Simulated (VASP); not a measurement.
# Mo3Pt (Pm-3m) in VASP: notebook

The runs below take Mo3Pt through single point, relaxation of cell and atoms, with PBEsol.

Program: VASP 6.6.1. These are calculated values, not measurements. Logs are shortened: lines on timing, memory, paths and dates and some standing lists are left out, and cuts for length are marked.

**1. The cell of the first run**

It takes space group Pm-3m (No. 221, cubic). The conventional cell has a = 3.926 Å, b = 3.926 Å, c = 3.926 Å, α = 90.00°, β = 90.00°, γ = 90.00°. Pt (site symmetry m-3m) has 12 Mo at 2.78 Å within 3.7 Å. Within 3.7 Å of Mo (site symmetry 4/mmm) lie 4 Pt at 2.78 Å and 8 Mo at 2.78 Å.

**2. Single point, PBEsol**

The input, INCAR:

```
SYSTEM = Mo3Pt
ALGO = Normal
EDIFF = 1E-6
ENCUT = 500
GGA = PS
GGA_COMPAT = .FALSE.
ISIF = 2
ISMEAR = 1
LASPH = .TRUE.
LCHARG = .FALSE.
LREAL = .FALSE.
LWAVE = .FALSE.
NBANDS = 34
NELM = 120
PREC = Accurate
SIGMA = 0.05
```

The input, KPOINTS:

```
k-points
0
G
  6 6 6
  0 0 0
```

The input, POSCAR:

```
Mo3Pt
1.0
    3.9255056790      0.0000000000      0.0000000000
    0.0000000000      3.9255056790      0.0000000000
    0.0000000000      0.0000000000      3.9255056790
Pt Mo
1 3
Direct
    0.0000000000      0.0000000000      0.0000000000
    0.0000000000      0.5000000000      0.5000000000
    0.5000000000      0.0000000000      0.5000000000
    0.5000000000      0.5000000000      0.0000000000
```

Potentials or basis: VASP PAW PBE potentials, release 64 (Pt, Mo_sv).

On the command line:

```
$ cat potpaw_PBE.64/Pt/POTCAR potpaw_PBE.64/Mo_sv/POTCAR > POTCAR
$ mpirun -np 1 vasp_std > vasp.out
```

OUTCAR:

```text
SYSTEM = Mo3Pt
   EDIFF = 1E-6
   ENCUT = 500
   GGA = PS
   ISIF = 2
   ISMEAR = 1
   LASPH = .TRUE.
   LREAL = .FALSE.
   NELM = 120
   PREC = Accurate

 ion  position               nearest neighbor table
   1  0.000  0.000  0.000-   2 2.78   3 2.78   4 2.78   2 2.78   3 2.78   2 2.78   4 2.78   2 2.78
                             3 2.78   4 2.78   3 2.78   4 2.78
   2  0.000  0.500  0.500-   1 2.78   3 2.78   4 2.78   1 2.78   4 2.78   1 2.78   3 2.78   1 2.78
                             3 2.78   4 2.78   4 2.78   3 2.78
   3  0.500  0.000  0.500-   1 2.78   2 2.78   4 2.78   1 2.78   4 2.78   2 2.78   4 2.78   4 2.78
                             1 2.78   2 2.78   1 2.78   2 2.78
   4  0.500  0.500  0.000-   1 2.78   2 2.78   3 2.78   2 2.78   3 2.78   1 2.78   3 2.78   3 2.78
                             1 2.78   2 2.78   2 2.78   1 2.78

  LATTYP: Found a simple cubic cell.
 ALAT       =     3.9255056790

  Lattice vectors:

 A1 = (   3.9255056790,   0.0000000000,   0.0000000000)
 A2 = (   0.0000000000,   3.9255056790,   0.0000000000)
 A3 = (   0.0000000000,   0.0000000000,   3.9255056790)

Analysis of symmetry for initial positions (statically):
=====================================================================
 Subroutine PRICEL returns:
 Original cell was already a primitive cell.

 Routine SETGRP: Setting up the symmetry group for a
 simple cubic supercell.

 Subroutine GETGRP returns: Found 48 space group operations
 (whereof 48 operations were pure point group operations)
 out of a pool of 48 trial point group operations.

The static configuration has the point symmetry O_h .

Analysis of symmetry for dynamics (positions and initial velocities):
=====================================================================
 Subroutine PRICEL returns:
 Original cell was already a primitive cell.

 Routine SETGRP: Setting up the symmetry group for a
 simple cubic supercell.

 Subroutine GETGRP returns: Found 48 space group operations
 (whereof 48 operations were pure point group operations)
 out of a pool of 48 trial point group operations.

The dynamic configuration has the point symmetry O_h .

 Subroutine INISYM returns: Found 48 space group operations
 (whereof 48 operations are pure point group operations),
 and found     1 'primitive' translations

----------------------------------------------------------------------------------------

                                     Primitive cell

  volume of cell :      60.4905

  direct lattice vectors                    reciprocal lattice vectors
     3.925505679  0.000000000  0.000000000     0.254744250  0.000000000  0.000000000
     0.000000000  3.925505679  0.000000000     0.000000000  0.254744250  0.000000000
     0.000000000  0.000000000  3.925505679     0.000000000  0.000000000  0.254744250

  length of vectors
     3.925505679  3.925505679  3.925505679     0.254744250  0.254744250  0.254744250

  position of ions in fractional coordinates (direct lattice)
     0.000000000  0.000000000  0.000000000
     0.000000000  0.500000000  0.500000000
     0.500000000  0.000000000  0.500000000
     0.500000000  0.500000000  0.000000000

  ion indices of the primitive-cell ions
   primitive index   ion index
                 1           1
                 2           2
                 3           3
                 4           4

----------------------------------------------------------------------------------------

 KPOINTS: k-points

Automatic generation of k-mesh.
 Grid dimensions read from file:
 generate k-points for:    6    6    6

 Generating k-lattice:

  Cartesian coordinates                     Fractional coordinates (reciprocal lattice)
     0.042457375  0.000000000  0.000000000     0.166666667  0.000000000  0.000000000
     0.000000000  0.042457375  0.000000000     0.000000000  0.166666667  0.000000000
     0.000000000  0.000000000  0.042457375     0.000000000  0.000000000  0.166666667

  Length of vectors
     0.042457375  0.042457375  0.042457375

  Shift w.r.t. Gamma in fractional coordinates (k-lattice)
     0.000000000  0.000000000  0.000000000

 Subroutine IBZKPT returns following result:
 ===========================================

 Found     20 irreducible k-points:

 Following reciprocal coordinates:
            Coordinates               Weight
  0.000000  0.000000  0.000000      1.000000
  0.166667  0.000000  0.000000      6.000000
  0.333333  0.000000  0.000000      6.000000
  0.500000  0.000000  0.000000      3.000000
  0.166667  0.166667  0.000000     12.000000
  0.333333  0.166667  0.000000     24.000000
[... 12 lines left out ...]
  0.500000  0.500000  0.333333      6.000000
  0.500000  0.500000  0.500000      1.000000
   k-points           NKPTS =     20   k-points in BZ     NKDIM =     20   number of bands    NBANDS=     34
   number of dos      NEDOS =    301   number of ions     NIONS =      4
   total plane-waves  NPLWV =  27000
   dimension x,y,z NGX =    30 NGY =   30 NGZ =   30
   dimension x,y,z NGXF=    60 NGYF=   60 NGZF=   60
   ions per type =               1   3
   NGX,Y,Z   is equivalent  to a cutoff of  12.71, 12.71, 12.71 a.u.
   NGXF,Y,Z  is equivalent  to a cutoff of  25.41, 25.41, 25.41 a.u.
 SYSTEM =  Mo3Pt
   PREC   = accura    normal or accurate (medium, high low for compatibility)
   ISTART =      0    job   : 0-new  1-cont  2-samecut
   ICHARG =      2    charge: 1-file 2-atom 10-const
   ISPIN  =      1    spin polarized calculation?
   LNONCOLLINEAR =      F non collinear calculations
   LSORBIT =      F    spin-orbit coupling
   LASPH  =      T    aspherical Exc in radial PAW
   ENCUT  =  500.0 eV  36.75 Ry    6.06 a.u.   7.16  7.16  7.16*2*pi/ulx,y,z
   NELM   =    120;   NELMIN=  2; NELMDL= -5     # of ELM steps
   EDIFF  = 0.1E-05   stopping-criterion for ELM
   LREAL  =      F    real-space projection
   EDIFFG = 0.1E-04   stopping-criterion for IOM
   NSW    =      0    number of steps for IOM
   IBRION =     -1    ionic relax: 0-MD 1-quasi-New 2-CG
   NFREE  =      0    steps in history (QN), initial steepest desc. (CG)
   ISIF   =      2    stress and relaxation
   ISYM   =      2    0-nonsym 1-usesym 2-fastsym
   POTIM  = 0.5000    time-step for ionic-motion
   TEBEG  =    0.0;   TEEND  =   0.0 temperature during run
   PSTRESS=    0.0 pullay stress
   NELECT =      52.0000    total number of electrons
   NUPDOWN=      -1.0000    fix difference up-down
   EMIN   =  10.00;   EMAX   =-10.00  energy-range for DOS
   EFERMI =   0.00;   METHOD = LEGACY
   ISMEAR =     1;   SIGMA  =   0.05  broadening in eV -4-tet -1-fermi 0-gaus
   EFERMI_NEDOS =   21; number of points for ismear=-14 and -15
   IALGO  =     38    algorithm
   IMIX   =      4    mixing-type and parameters
     AMIX     =   0.40;   BMIX     =  1.00
     AMIX_MAG =   1.60;   BMIX_MAG =  1.00
  volume/ion in A,a.u.               =      15.12       102.05
  Fermi-wavevector in a.u.,A,eV,Ry     =   1.556612  2.941570 32.967467  2.423040
  Thomas-Fermi vector in A             =   2.660382
   LORBIT       =      0    0 simple, 1 ext, 2 COOP (PROOUT), +10 PAW based schemes
   GGA     = PS    functional components
   LHFCALC =     F    Hartree Fock is set to
   AEXX    =    0.0000 exact exchange contribution
   IVDW    =     0    specifies the selected vdW correction
   LEPSILON=     F    determine dielectric tensor
   LRPA    =     F    only Hartree local field effects (RPA)
 non-spin polarized calculation
 Methfessel and Paxton  Order N= 1 SIGMA  =   0.05
  energy-cutoff  :      500.00
  volume of cell :       60.49
 maximum number of plane-waves:      1568
 NGX is ok and might be reduce to    30
   NGX = 15   NGY = 15   NGZ = 15

 number of electron      52.0000002 magnetization

 Free energy of the ion-electron system (eV)
  ---------------------------------------------------
  ext. energy  EPLUGINS =         0.00000000
  ---------------------------------------------------
  free energy    TOTEN  =       -42.72969907 eV

  energy without entropy =      -42.73181559  energy(sigma->0) =      -42.73040458

 E-fermi :  12.1925     XC(G=0): -13.6928

 val. band max:       12.1706924220   @ k =   0.3333   0.3333   0.3333
 cond. band min:      12.2318900600   @ k =   0.3333   0.3333   0.1667
 fundamental gap:      0.0611976380
 Fermi energy:        12.1925168662

 k-point     1 :       0.0000    0.0000    0.0000
  band No.  band energies     occupation
      1     -48.4731      2.00000
      2     -48.1905      2.00000
      3     -48.1905      2.00000
      4     -22.9765      2.00000
      5     -22.9765      2.00000
      6     -22.9765      2.00000
[... 26 lines left out ...]
     33      16.4432      0.00000
     34      17.1397      0.00000

 k-point     2 :       0.1667    0.0000    0.0000
  band No.  band energies     occupation
      1     -48.4563      2.00000
      2     -48.2072      2.00000
      3     -48.1902      2.00000
      4     -22.9393      2.00000
      5     -22.9393      2.00000
      6     -22.9179      2.00000
[... 26 lines left out ...]
     33      15.9801      0.00000
     34      17.1416      0.00000

 k-point     3 :       0.3333    0.0000    0.0000
  band No.  band energies     occupation
      1     -48.4131      2.00000
      2     -48.2504      2.00000
      3     -48.1898      2.00000
      4     -22.8494      2.00000
      5     -22.8494      2.00000
      6     -22.7531      2.00000
[... 26 lines left out ...]
     33      15.4097      0.00000
     34      17.1453      0.00000
[... 556 lines left out ...]
 k-point    19 :       0.5000    0.5000    0.3333
  band No.  band energies     occupation
      1     -48.2832      2.00000
      2     -48.2829      2.00000
      3     -48.2829      2.00000
      4     -23.2455      2.00000
      5     -22.9032      2.00000
      6     -22.8388      2.00000
[... 26 lines left out ...]
     33      15.9396      0.00000
     34      15.9998      0.00000

 k-point    20 :       0.5000    0.5000    0.5000
  band No.  band energies     occupation
      1     -48.2828      2.00000
      2     -48.2828      2.00000
      3     -48.2828      2.00000
      4     -23.3221      2.00000
      5     -22.8986      2.00000
      6     -22.8986      2.00000
[... 26 lines left out ...]
     33      15.2800      0.00000
     34      16.4918      0.00000

------------------------ aborting loop because EDIFF is reached ----------------------------------------

  FORCE on cell =-STRESS in cart. coord.  units (eV):
  Direction    XX          YY          ZZ          XY          YZ          ZX
  --------------------------------------------------------------------------------------
  -------------------------------------------------------------------------------------
  Total        0.0374308      0.0374308      0.0374308      0.0000000      0.0000000     -0.0000000
  in kB        0.9914090      0.9914090      0.9914090      0.0000000      0.0000000     -0.0000000
  external PRESSURE =       0.9914090 kB  Pullay stress =       0.0000000 kB

 VOLUME and BASIS-vectors are now :
 -----------------------------------------------------------------------------
  energy-cutoff  :      500.00
  volume of cell :       60.49
      direct lattice vectors                 reciprocal lattice vectors
     3.925505679  0.000000000  0.000000000     0.254744250  0.000000000  0.000000000
     0.000000000  3.925505679  0.000000000     0.000000000  0.254744250  0.000000000
     0.000000000  0.000000000  3.925505679     0.000000000  0.000000000  0.254744250

 POSITION                                       TOTAL-FORCE (eV/Angst)
 -----------------------------------------------------------------------------------
      0.00000      0.00000      0.00000         0.000000      0.000000      0.000000
      0.00000      1.96275      1.96275         0.000000      0.000000      0.000000
      1.96275      0.00000      1.96275         0.000000      0.000000      0.000000
      1.96275      1.96275      0.00000         0.000000      0.000000      0.000000
 -----------------------------------------------------------------------------------
    total drift:                                0.000000      0.000000     -0.000000

  FREE ENERGIE OF THE ION-ELECTRON SYSTEM (eV)
  ---------------------------------------------------
  free  energy   TOTEN  =       -42.7296990696 eV

  energy  without entropy=      -42.7318155937  energy(sigma->0) =      -42.73040458
```

Wall time 18 s (1 thread of Intel Xeon 6975P-C (Granite Rapids), shared host); peak memory 0.18 GiB.

What came out:

```yaml
Free_energy: -42.7297 eV
Pressure: 0.1 GPa
Band_gap_on_the_k_mesh: zero (band 26 reaches 15.24 eV, above the bottom of band 27 at 11.67 eV)
```

Caveat: the PAW data sets were made with another functional, which shifts forces and pressure a little; spin-orbit coupling is left out, which moves the levels of the heavy elements.

[end of part 1 of 2]
